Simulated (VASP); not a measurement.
Output of a VASP run:

File OSZICAR:
```
...
DAV:   1    -0.396318832622E+02   -0.16032E-02   -0.72461E-02  3448   0.186E+00    0.266E-01
DAV:   2    -0.396309247446E+02    0.95852E-03   -0.35578E-03  2976   0.766E-01    0.141E-01
DAV:   3    -0.396304208384E+02    0.50391E-03   -0.78377E-04  3040   0.292E-01    0.468E-02
DAV:   4    -0.396304002094E+02    0.20629E-04   -0.31382E-04  2632   0.131E-01    0.153E-02
DAV:   5    -0.396304004352E+02   -0.22581E-06   -0.19439E-05  2936   0.346E-02    0.710E-03
DAV:   6    -0.396304008410E+02   -0.40581E-06   -0.20528E-06  1640   0.131E-02
  12 F= -.39630401E+02 E0= -.39630401E+02  d E =-.492145E-03
       N       E                     dE             d eps       ncg     rms          rms(c)
DAV:   1    -0.396368670002E+02   -0.64666E-02   -0.35772E-01  3464   0.417E+00    0.502E-01
DAV:   2    -0.396326237675E+02    0.42432E-02   -0.12637E-02  3008   0.136E+00    0.255E-01
DAV:   3    -0.396309413515E+02    0.16824E-02   -0.34795E-03  3088   0.583E-01    0.882E-02
DAV:   4    -0.396308480757E+02    0.93276E-04   -0.79604E-04  2568   0.246E-01    0.344E-02
DAV:   5    -0.396308344829E+02    0.13593E-04   -0.67316E-05  3448   0.629E-02    0.139E-02
DAV:   6    -0.396308351290E+02   -0.64612E-06   -0.13276E-05  2736   0.421E-02    0.722E-03
DAV:   7    -0.396308358040E+02   -0.67502E-06   -0.72835E-07  1344   0.984E-03
  13 F= -.39630836E+02 E0= -.39630836E+02  d E =-.434963E-03
       N       E                     dE             d eps       ncg     rms          rms(c)
DAV:   1    -0.396326931279E+02   -0.18580E-02   -0.11388E-01  3472   0.236E+00    0.283E-01
DAV:   2    -0.396313445056E+02    0.13486E-02   -0.40269E-03  3072   0.769E-01    0.144E-01
DAV:   3    -0.396308084112E+02    0.53609E-03   -0.11017E-03  3096   0.329E-01    0.496E-02
DAV:   4    -0.396307805684E+02    0.27843E-04   -0.24702E-04  2584   0.137E-01    0.196E-02
DAV:   5    -0.396307768070E+02    0.37614E-05   -0.20974E-05  3296   0.353E-02    0.781E-03
DAV:   6    -0.396307770994E+02   -0.29243E-06   -0.39275E-06  2064   0.237E-02
  14 F= -.39630777E+02 E0= -.39630777E+02  d E =-.376258E-03
       N       E                     dE             d eps       ncg     rms          rms(c)
DAV:   1    -0.396318152793E+02   -0.10385E-02   -0.58405E-02  3464   0.171E+00    0.201E-01
DAV:   2    -0.396311369124E+02    0.67837E-03   -0.20563E-03  3088   0.541E-01    0.102E-01
DAV:   3    -0.396308641324E+02    0.27278E-03   -0.54236E-04  3128   0.230E-01    0.349E-02
DAV:   4    -0.396308455295E+02    0.18603E-04   -0.11808E-04  2584   0.927E-02    0.139E-02
DAV:   5    -0.396308413318E+02    0.41976E-05   -0.98570E-06  2704   0.239E-02    0.532E-03
DAV:   6    -0.396308412175E+02    0.11434E-06   -0.21742E-06  1568   0.177E-02
  15 F= -.39630841E+02 E0= -.39630841E+02  d E =-.440376E-03
       N       E                     dE             d eps       ncg     rms          rms(c)
DAV:   1    -0.396329632898E+02   -0.21220E-02   -0.42660E-01  3040   0.384E+00    0.324E-01
DAV:   2    -0.396319287238E+02    0.10346E-02   -0.10265E-02  2864   0.913E-01    0.156E-01
DAV:   3    -0.396313068109E+02    0.62191E-03   -0.14354E-03  3080   0.354E-01    0.557E-02
DAV:   4    -0.396312531687E+02    0.53642E-04   -0.23987E-04  2576   0.120E-01    0.234E-02
DAV:   5    -0.396312440526E+02    0.91161E-05   -0.22537E-05  3200   0.312E-02    0.918E-03
DAV:   6    -0.396312445967E+02   -0.54405E-06   -0.48440E-06  2296   0.260E-02
  16 F= -.39631245E+02 E0= -.39631245E+02  d E =-.403379E-03
```

OUTCAR:
```
------------------------ aborting loop because EDIFF is reached ----------------------------------------
  FORCE on cell =-STRESS in cart. coord.  units (eV):
  Direction    XX          YY          ZZ          XY          YZ          ZX
  --------------------------------------------------------------------------------------
  Total        0.1113480      0.0659178      0.0896243     -0.0000000      0.0000000      0.0000000
  in kB        1.1378121      0.6735831      0.9158278     -0.0000000      0.0000000      0.0000000
  external PRESSURE =       0.9090743 kB  Pullay stress =       0.0000000 kB
  volume of cell :      156.79
      direct lattice vectors                 reciprocal lattice vectors
     3.657867347 -0.000000000  0.000000000     0.273383342  0.000000000  0.000000000
    -0.000000000  4.155239858  0.000000000     0.000000000  0.240659994  0.000000000
     0.000000000  0.000000000 10.315691224     0.000000000  0.000000000  0.096939699
  FREE ENERGIE OF THE ION-ELECTRON SYSTEM (eV)
  ---------------------------------------------------
  free  energy   TOTEN  =       -39.6312445967 eV

  energy  without entropy=      -39.6312445967  energy(sigma->0) =      -39.63124460

 reached required accuracy - stopping structural energy minimisation
```
(Selected blocks of OUTCAR.)

File POSCAR:
```
GeS
1
    3.7165060812    -0.0000000000     0.0000000000
   -0.0000000000     4.0190206476     0.0000000000
    0.0000000000     0.0000000000    10.4211387207
Ge S
4 4
Direct
  0.2500000000   0.3857310902   0.3763762289
  0.2500000000   0.1142689098   0.8763762289
  0.7500000000   0.6142689098   0.6236237711
  0.7500000000   0.8857310902   0.1236237711
  0.2500000000   0.4880742884   0.1462969553
  0.2500000000   0.0119257116   0.6462969553
  0.7500000000   0.5119257116   0.8537030447
  0.7500000000   0.9880742884   0.3537030447
```

Write an INCAR and KPOINTS that could have produced this output.

Several could match; the one computed here: the input of the run itself, PBEsol GGA, plane waves, VASP's PBE PAW potentials (set 64).

**KPOINTS**
```
Automatic mesh
0
Gamma
  6 5 2
0 0 0
```

### INCAR
```
LMAXMIX=4   ! l cut-off of mixed one-centre charges
NELM=100
ISMEAR=0   ! Gaussian
PREC=Accurate
LASPH=.True.
EDIFFG=-0.02
ALGO=Normal   ! blocked Davidson
LWAVE=.False.
LCHARG=.False.
ISIF=3   ! ions, shape and volume
SYSTEM=GeS
GGA=PS
IBRION=2   ! conjugate gradients
EDIFF=1E-6   ! SCF stop (eV)
NSW=60   ! most ionic steps
LREAL=.False.   ! projection in real space or not
SIGMA=0.05
ENCUT=400   ! plane-wave cut-off (eV)
```

POTCAR, in this order: Ge_d S (PBE.64 set). Program: vasp_std.

The compound is GeS in the sg62 structure. This run relaxes it. Symmetry was kept, so distortions that lower it aren't found. The start is the result of an earlier pass.
